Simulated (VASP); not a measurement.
# TaPbO4 (P2) in VASP: single point with PBE

Aim: the single point of TaPbO4 with PBE.

Everything below comes from runs of VASP 6.6.1. Logs are shortened: lines on timing, memory, paths and dates and some standing lists are left out, and cuts for length are marked.

**1. Starting point**

Symmetry: P2, No. 3, monoclinic system. Conventional cell: a = 5.203 Å, b = 6.019 Å, c = 5.393 Å, α = 90.00°, β = 92.53°, γ = 90.00°. Around Ta (site symmetry 2) lie 4 O at 1.89 to 1.95 Å. Ta (site symmetry 2) has 6 O at 1.91 to 2.09 Å as nearest neighbours. Pb (site symmetry 2) has 6 O at 2.41 to 2.60 Å as nearest neighbours. Around Pb (site symmetry 2) lie 6 O at 2.23 to 2.32 Å. O (site symmetry 1) has 1 Ta at 1.89 Å as nearest neighbours. O (site symmetry 1) has 2 Ta at 1.95 to 2.06 Å as nearest neighbours. O (site symmetry 1) has 1 Ta at 1.91 Å as nearest neighbours. O (site symmetry 1) is surrounded by 2 Ta at 2.09 to 2.29 Å and 1 Pb at 2.23 Å.

The cell was built by a generator and needn't be a form met in nature.

**2. Single point, PBE**

The input, INCAR:

```
PREC = Normal
ENCUT = 520
EDIFF = 1E-5
ISMEAR = 0
SIGMA = 0.15
LREAL = Auto
LASPH = True
NELM = 80
ALGO = Fast
ISIF = 2
LWAVE = False
LCHARG = False
GGA = PE
```

The input, KPOINTS:

```
regular mesh
0
Gamma
  5 4 4
```

The input, POSCAR:

```
TaPbO4
1.0
    5.2025800000      0.0000000000      0.0000000000
    0.0000000000      6.0186300000      0.0000000000
   -0.2378200000      0.0000000000      5.3872900000
Ta Pb O
2 2 8
Direct
    0.0000000000      0.1764440000      0.0000000000
    0.0000000000      0.8279860000      0.5000000000
    0.5000000000      0.2889930000      0.5000000000
    0.5000000000      0.6829180000      0.0000000000
    0.7481900000      0.3831690000      0.8860850000
    0.2518100000      0.3831690000      0.1139150000
    0.8309300000      0.0851950000      0.2995660000
    0.1690700000      0.0851950000      0.7004340000
    0.2508170000      0.6334150000      0.6515860000
    0.7491830000      0.6334150000      0.3484140000
    0.2239010000      0.8956020000      0.1962270000
    0.7760990000      0.8956020000      0.8037730000
```

Potentials or basis: VASP PAW PBE potentials, release 64 (Ta_pv, Pb_d, O).

Command:

```
$ cat potpaw_PBE.64/Ta_pv/POTCAR potpaw_PBE.64/Pb_d/POTCAR potpaw_PBE.64/O/POTCAR > POTCAR
$ mpirun -np 1 vasp_std > vasp.out
```

OUTCAR:

```text
PREC = Normal
   ENCUT = 520
   EDIFF = 1E-5
   ISMEAR = 0
   LREAL = Auto
   LASPH = True
   NELM = 80
   ISIF = 2
   GGA = PE

 ion  position               nearest neighbor table
   1  0.000  0.176  0.000-   5 1.89   6 1.89   7 1.95   8 1.95  11 2.29  12 2.29   2 3.42   2 3.42
                             3 3.73   3 3.73
   2  0.000  0.828  0.500-   9 1.91  10 1.91   7 2.06   8 2.06  11 2.09  12 2.09   1 3.42   1 3.42
                             4 3.77   4 3.77   3 3.80   3 3.80
   3  0.500  0.289  0.500-   7 2.41   8 2.41   5 2.47   6 2.47   9 2.60  10 2.60   4 3.59   4 3.59
                             1 3.73   1 3.73   2 3.80   2 3.80
   4  0.500  0.683  0.000-  11 2.23  12 2.23   9 2.25  10 2.25   5 2.32   6 2.32   3 3.59   3 3.59
                             2 3.77   2 3.77
   5  0.748  0.383  0.886-   1 1.89   4 2.32   3 2.47
   6  0.252  0.383  0.114-   1 1.89   4 2.32   3 2.47
   7  0.831  0.085  0.300-   1 1.95   2 2.06   3 2.41
   8  0.169  0.085  0.700-   1 1.95   2 2.06   3 2.41
   9  0.251  0.633  0.652-   2 1.91   4 2.25   3 2.60
  10  0.749  0.633  0.348-   2 1.91   4 2.25   3 2.60
  11  0.224  0.896  0.196-   2 2.09   4 2.23   1 2.29
  12  0.776  0.896  0.804-   2 2.09   4 2.23   1 2.29

  LATTYP: Found a simple monoclinic cell.
 ALAT       =     5.2025800000
 B/A-ratio  =     1.1568548682
 C/A-ratio  =     1.0365120161
 COS(beta)  =    -0.0441016935

  Lattice vectors:

 A1 = (   5.2025800000,   0.0000000000,   0.0000000000)
 A2 = (   0.0000000000,   6.0186300000,   0.0000000000)
 A3 = (  -0.2378200000,   0.0000000000,   5.3872900000)

Analysis of symmetry for initial positions (statically):
=====================================================================
 Subroutine PRICEL returns:
 Original cell was already a primitive cell.

 Routine SETGRP: Setting up the symmetry group for a
 simple monoclinic supercell.

 Subroutine GETGRP returns: Found  2 space group operations
 (whereof  2 operations were pure point group operations)
 out of a pool of  4 trial point group operations.

The static configuration has the point symmetry C_2 .

Analysis of symmetry for dynamics (positions and initial velocities):
=====================================================================
 Subroutine PRICEL returns:
 Original cell was already a primitive cell.

 Routine SETGRP: Setting up the symmetry group for a
 simple monoclinic supercell.

 Subroutine GETGRP returns: Found  2 space group operations
 (whereof  2 operations were pure point group operations)
 out of a pool of  4 trial point group operations.

The dynamic configuration has the point symmetry C_2 .

 Subroutine INISYM returns: Found  2 space group operations
 (whereof  2 operations are pure point group operations),
 and found     1 'primitive' translations

----------------------------------------------------------------------------------------

                                     Primitive cell

  volume of cell :     168.6890

  direct lattice vectors                    reciprocal lattice vectors
     5.202580000  0.000000000  0.000000000     0.192212325  0.000000000  0.008485145
     0.000000000  6.018630000  0.000000000     0.000000000  0.166150769  0.000000000
    -0.237820000  0.000000000  5.387290000     0.000000000  0.000000000  0.185622085

  length of vectors
     5.202580000  6.018630000  5.392536685     0.192399521  0.166150769  0.185622085

  position of ions in fractional coordinates (direct lattice)
     0.000000000  0.176444000  0.000000000
     0.000000000  0.827986000  0.500000000
     0.500000000  0.288993000  0.500000000
     0.500000000  0.682918000  0.000000000
     0.748190000  0.383169000  0.886085000
     0.251810000  0.383169000  0.113915000
     0.830930000  0.085195000  0.299566000
     0.169070000  0.085195000  0.700434000
     0.250817000  0.633415000  0.651586000
     0.749183000  0.633415000  0.348414000
     0.223901000  0.895602000  0.196227000
     0.776099000  0.895602000  0.803773000

  ion indices of the primitive-cell ions
   primitive index   ion index
                 1           1
                 2           2
                 3           3
                 4           4
                 5           5
                 6           6
                 7           7
                 8           8
                 9           9
                10          10
                11          11
                12          12

----------------------------------------------------------------------------------------

 KPOINTS: regular mesh

Automatic generation of k-mesh.
 Grid dimensions read from file:
 generate k-points for:    5    4    4

 Generating k-lattice:

  Cartesian coordinates                     Fractional coordinates (reciprocal lattice)
     0.038442465  0.000000000  0.001697029     0.200000000  0.000000000 -0.000000000
     0.000000000  0.041537692  0.000000000     0.000000000  0.250000000  0.000000000
     0.000000000  0.000000000  0.046405521     0.000000000  0.000000000  0.250000000

  Length of vectors
     0.038479904  0.041537692  0.046405521

  Shift w.r.t. Gamma in fractional coordinates (k-lattice)
     0.000000000  0.000000000  0.000000000

 Subroutine IBZKPT returns following result:
 ===========================================

 Found     33 irreducible k-points:

 Following reciprocal coordinates:
            Coordinates               Weight
  0.000000  0.000000  0.000000      1.000000
  0.200000  0.000000 -0.000000      2.000000
  0.400000  0.000000 -0.000000      2.000000
  0.000000  0.250000  0.000000      2.000000
  0.200000  0.250000 -0.000000      4.000000
  0.400000  0.250000 -0.000000      4.000000
[... 16 lines left out ...]
 -0.400000  0.500000  0.250000      2.000000
 -0.200000  0.500000  0.250000      2.000000
 [... further k-points ...]
   k-points           NKPTS =     33   k-points in BZ     NKDIM =     33   number of bands    NBANDS=     58
   number of dos      NEDOS =    301   number of ions     NIONS =     12
   total plane-waves  NPLWV =  32400
   dimension x,y,z NGX =    30 NGY =   36 NGZ =   30
   dimension x,y,z NGXF=    60 NGYF=   72 NGZF=   60
   ions per type =               2   2   8
   NGX,Y,Z   is equivalent  to a cutoff of   9.59,  9.94,  9.25 a.u.
   NGXF,Y,Z  is equivalent  to a cutoff of  19.17, 19.89, 18.50 a.u.
 SYSTEM =  unknown system
   PREC   = normal    normal or accurate (medium, high low for compatibility)
   ISTART =      0    job   : 0-new  1-cont  2-samecut
   ICHARG =      2    charge: 1-file 2-atom 10-const
   ISPIN  =      1    spin polarized calculation?
   LNONCOLLINEAR =      F non collinear calculations
   LSORBIT =      F    spin-orbit coupling
   LASPH  =      T    aspherical Exc in radial PAW
   ENCUT  =  520.0 eV  38.22 Ry    6.18 a.u.   9.67 11.19 10.03*2*pi/ulx,y,z
   NELM   =     80;   NELMIN=  2; NELMDL= -5     # of ELM steps
   EDIFF  = 0.1E-04   stopping-criterion for ELM
   LREAL  =      T    real-space projection
   EDIFFG = 0.1E-03   stopping-criterion for IOM
   NSW    =      0    number of steps for IOM
   IBRION =     -1    ionic relax: 0-MD 1-quasi-New 2-CG
   NFREE  =      0    steps in history (QN), initial steepest desc. (CG)
   ISIF   =      2    stress and relaxation
   ISYM   =      2    0-nonsym 1-usesym 2-fastsym
   POTIM  = 0.5000    time-step for ionic-motion
   TEBEG  =    0.0;   TEEND  =   0.0 temperature during run
   PSTRESS=    0.0 pullay stress
   NELECT =      98.0000    total number of electrons
   NUPDOWN=      -1.0000    fix difference up-down
   EMIN   =  10.00;   EMAX   =-10.00  energy-range for DOS
   EFERMI =   0.00;   METHOD = LEGACY
   ISMEAR =     0;   SIGMA  =   0.15  broadening in eV -4-tet -1-fermi 0-gaus
   EFERMI_NEDOS =   21; number of points for ismear=-14 and -15
   IALGO  =     68    algorithm
   IMIX   =      4    mixing-type and parameters
     AMIX     =   0.40;   BMIX     =  1.00
     AMIX_MAG =   1.60;   BMIX_MAG =  1.00
  volume/ion in A,a.u.               =      14.06        94.86
  Fermi-wavevector in a.u.,A,eV,Ry     =   1.366012  2.581389 25.388329  1.865990
  Thomas-Fermi vector in A             =   2.492190
   LORBIT       =      0    0 simple, 1 ext, 2 COOP (PROOUT), +10 PAW based schemes
   GGA     = PE    functional components
   LHFCALC =     F    Hartree Fock is set to
   AEXX    =    0.0000 exact exchange contribution
   IVDW    =     0    specifies the selected vdW correction
   LEPSILON=     F    determine dielectric tensor
   LRPA    =     F    only Hartree local field effects (RPA)
 non-spin polarized calculation
 RMM-DIIS sequential band-by-band and
 Gauss-broadening in eV      SIGMA  =   0.15
  energy-cutoff  :      520.00
  volume of cell :      168.69
 maximum number of plane-waves:      4570
   NGX = 19   NGY = 23   NGZ = 21

 number of electron      98.0000083 magnetization

 Free energy of the ion-electron system (eV)
  ---------------------------------------------------
  ext. energy  EPLUGINS =         0.00000000
  ---------------------------------------------------
  free energy    TOTEN  =       -95.07952686 eV

  energy without entropy =      -95.07800226  energy(sigma->0) =      -95.07876456

 E-fermi :   3.8821     XC(G=0): -10.5472

 val. band max:        3.7141442068   @ k =   0.4000   0.0000  -0.0000
 cond. band min:       4.0248192189   @ k =   0.0000   0.0000   0.5000
 fundamental gap:      0.3106750120
 Fermi energy:         3.8821174757

 k-point     1 :       0.0000    0.0000    0.0000
  band No.  band energies     occupation
      1     -31.2776      2.00000
      2     -31.2405      2.00000
      3     -31.2024      2.00000
      4     -31.0285      2.00000
      5     -30.9656      2.00000
      6     -30.9563      2.00000
[... 50 lines left out ...]
     57       9.2147      0.00000
     58       9.7768      0.00000

 k-point     2 :       0.2000    0.0000   -0.0000
  band No.  band energies     occupation
      1     -31.2776      2.00000
      2     -31.2405      2.00000
      3     -31.2027      2.00000
      4     -31.0286      2.00000
      5     -30.9657      2.00000
      6     -30.9562      2.00000
[... 1337 lines left out ...]
      2     -31.2326      2.00000
      3     -31.2019      2.00000
      4     -31.0317      2.00000
      5     -30.9681      2.00000
      6     -30.9513      2.00000
[... 50 lines left out ...]
     57       9.0177      0.00000
     58       9.7357      0.00000

 [... further k-points ...]
[... 5 lines left out ...]
  --------------------------------------------------------------------------------------
  -------------------------------------------------------------------------------------
  Total        0.0524820      0.0268520     -0.0224913      0.0000000      0.0000000      0.0022569
  in kB        0.4984642      0.2550355     -0.2136181      0.0000000      0.0000000      0.0214359
  external PRESSURE =       0.1799605 kB  Pullay stress =       0.0000000 kB

 VOLUME and BASIS-vectors are now :
 -----------------------------------------------------------------------------
  energy-cutoff  :      520.00
  volume of cell :      168.69
      direct lattice vectors                 reciprocal lattice vectors
     5.202580000  0.000000000  0.000000000     0.192212325  0.000000000  0.008485145
     0.000000000  6.018630000  0.000000000     0.000000000  0.166150769  0.000000000
    -0.237820000  0.000000000  5.387290000     0.000000000  0.000000000  0.185622085

 POSITION                                       TOTAL-FORCE (eV/Angst)
 -----------------------------------------------------------------------------------
      0.00000      1.06195      0.00000         0.000000      0.003484      0.000000
     -0.11891      4.98334      2.69365         0.000000     -0.005467      0.000000
      2.48238      1.73934      2.69365         0.000000     -0.005105      0.000000
      2.60129      4.11023      0.00000         0.000000     -0.000282      0.000000
      3.68179      2.30615      4.77360         0.003921     -0.004386      0.006622
      1.28297      2.30615      0.61369        -0.003921     -0.004386     -0.006622
      4.25174      0.51276      1.61385         0.001746      0.001767      0.002507
      0.71302      0.51276      3.77344        -0.001746      0.001767     -0.002507
      1.14994      3.81229      3.51028        -0.001279      0.007921     -0.001284
      3.81482      3.81229      1.87701         0.001279      0.007921      0.001284
      1.11820      5.39030      1.05713         0.000971     -0.001619      0.001208
      3.84656      5.39030      4.33016        -0.000971     -0.001619     -0.001208
 -----------------------------------------------------------------------------------
    total drift:                                0.000000      0.013039     -0.000006

  FREE ENERGIE OF THE ION-ELECTRON SYSTEM (eV)
  ---------------------------------------------------
  free  energy   TOTEN  =       -95.0795268594 eV

  energy  without entropy=      -95.0780022634  energy(sigma->0) =      -95.07876456
```

Run time: 3.4 min. Hardware: 1 thread of Intel Xeon Platinum 8488C (Sapphire Rapids), shared host; peak memory 0.31 GiB.

Results:

| Quantity | Value |
| --- | --- |
| Free energy | -95.0795 eV |
| Pressure | 0.0 GPa |
| Largest force | 0.009 eV/Å |
| Band gap on the k mesh | 0.31 eV, indirect (least direct gap 0.89 eV) |

Forces in eV/Å, atoms in the order of the input:
```
Ta   0.000  0.003  0.000
Ta   0.000 -0.005  0.000
Pb   0.000 -0.005  0.000
Pb   0.000  0.000  0.000
O    0.004 -0.004  0.007
O   -0.004 -0.004 -0.007
O    0.002  0.002  0.003
O   -0.002  0.002 -0.003
O   -0.001  0.008 -0.001
O    0.001  0.008  0.001
O    0.001 -0.002  0.001
O   -0.001 -0.002 -0.001
```

Levels at points of the mesh, in eV from the valence-band top:
| k point | band 45 | band 46 | band 47 | band 48 | band 49 | band 50 | band 51 | band 52 | band 53 | band 54 |
| --- | --- | --- | --- | --- | --- | --- | --- | --- | --- | --- |
| (0.00, 0.00, 0.00) | -1.60 | -1.57 | -1.46 | -1.16 | -0.81 | 0.43 | 3.48 | 3.50 | 3.70 | 4.36 |
| (0.00, 0.50, 0.00) | -1.77 | -1.71 | -1.38 | -1.31 | -0.55 | 1.00 | 3.20 | 3.64 | 3.77 | 4.36 |
| (0.00, 0.00, 0.50) | -1.61 | -1.60 | -1.37 | -1.34 | -0.58 | 0.31 | 3.45 | 3.53 | 3.94 | 4.02 |
| (0.00, 0.50, 0.50) | -1.73 | -1.60 | -1.57 | -1.38 | -0.34 | 0.66 | 3.50 | 3.73 | 3.86 | 4.03 |

Caveat: spin-orbit coupling is left out, which as a rule narrows the gap of such compounds by several tenths of an eV; an odd mesh through Γ misses points on the zone boundary, where band edges often lie. A hybrid or GW would open this gap; PBE tends to underestimate it.
